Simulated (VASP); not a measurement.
# Pb₁₂N: harmonic vibrations of an adsorbate, by atoms left free

Pb₁₂N, slab, 13 atoms in the cell. PBE, harmonic vibrations; PAW potentials Pb_d, N (PBE set).

| Atoms left free | Zero-point energy (eV) | Vibrational entropy at 298 K (meV/K) | Displaced cells | Ionic steps, all stages | Electronic steps, all stages | Time (s) |
|---|---|---|---|---|---|---|
| the adsorbate | 0.066 | 0.148 | 6 | 68 | 1044 | 4116 |
| the adsorbate and the three nearest surface atoms | 0.091 | 2.260 | 24 | 86 | 1280 | 5417 |
| the adsorbate and four metal atoms around it | 0.100 | 2.971 | 30 | 92 | 1352 | 5720 |

Limits: the slab is thin and the surface cell small, so the value carries both errors; the zero-point energy and the entropy count all atoms left free, so they grow with their number.

## Input of the first row

INCAR.step1:
```
  ALGO = Normal
  EDIFF = 1E-7
  EDIFFG = -0.01
  ENCUT = 400
  IBRION = 2
  ISIF = 2
  ISMEAR = 1
  KPAR = 2
  LASPH = T
  LCHARG = F
  LREAL = F
  LWAVE = F
  NELM = 100
  NSW = 100
  POTIM = 0.5
  PREC = Accurate
  SIGMA = 0.1
```

INCAR.step2, as INCAR.step1 but for:
```
- EDIFFG = -0.01
- IBRION = 2
- ISIF = 2
- NSW = 100
- POTIM = 0.5
+ IBRION = 5
+ NFREE = 2
+ NSW = 1
+ POTIM = 0.015
```

KPOINTS:
```
k-points
0
Gamma
  3 3 1
```

POSCAR.step1:
```
Pb12N
1.0
    7.0004137023      0.0000000000      0.0000000000
    3.5002068511      6.0625361032      0.0000000000
    0.0000000000      0.0000000000     20.8858138530
Pb N
12 1
Selective dynamics
Direct
    0.1666666667      0.1666666667      0.2872763323  F F F
    0.6666666667      0.1666666667      0.2872763323  F F F
    0.1666666667      0.6666666667      0.2872763323  F F F
    0.6666666667      0.6666666667      0.2872763323  F F F
   -0.1666666667      0.3333333333      0.4241111689  T T T
    0.3333333333      0.3333333333      0.4241111689  T T T
   -0.1666666667      0.8333333333      0.4241111689  T T T
    0.3333333333      0.8333333333      0.4241111689  T T T
    0.0000000000      0.0000000000      0.5609460055  T T T
    0.5000000000      0.0000000000      0.5609460055  T T T
    0.0000000000      0.5000000000      0.5609460055  T T T
    0.5000000000      0.5000000000      0.5609460055  T T T
    0.1666666667      0.1666666667      0.5988005294  T T T
```

POSCAR.step2:
```
Pb12N
1.0
    7.0004137023      0.0000000000      0.0000000000
    3.5002068511      6.0625361032      0.0000000000
    0.0000000000      0.0000000000     20.8858138530
Pb N
12 1
Selective dynamics
Direct
    0.1666666667      0.1666666667      0.2872763323  F F F
    0.6666666667      0.1666666667      0.2872763323  F F F
    0.1666666667      0.6666666667      0.2872763323  F F F
    0.6666666667      0.6666666667      0.2872763323  F F F
    0.8283041356      0.3358479321      0.4496572249  F F F
    0.3358479321      0.3358479321      0.4496572249  F F F
    0.8333333333      0.8333333333      0.4209298899  F F F
    0.3358479321      0.8283041356      0.4496572249  F F F
    0.0034687171      0.0034687171      0.5953614128  F F F
    0.4930625657      0.0034687171      0.5953614128  F F F
    0.0034687171      0.4930625657      0.5953614128  F F F
    0.5000000000      0.5000000000      0.5852132970  F F F
    0.1666666667      0.1666666667      0.6455624996  T T T
```

Commands (each step's output is kept before the next begins):
```
cat potpaw_PBE.64/Pb_d/POTCAR potpaw_PBE.64/N/POTCAR > POTCAR
cp INCAR.step1 INCAR
cp POSCAR.step1 POSCAR
mpirun -np 8 vasp_std > vasp.out
# POSCAR: the relaxed cell, only the named atoms free
cp INCAR.step2 INCAR
cp POSCAR.step2 POSCAR
mpirun -np 8 vasp_std > vasp.out
```

VASP 6.6.1 took 4116 s on 8 cores (Intel Xeon Platinum 8259CL @ 2.50GHz (Skylake/Cascade Lake)), a shared host.
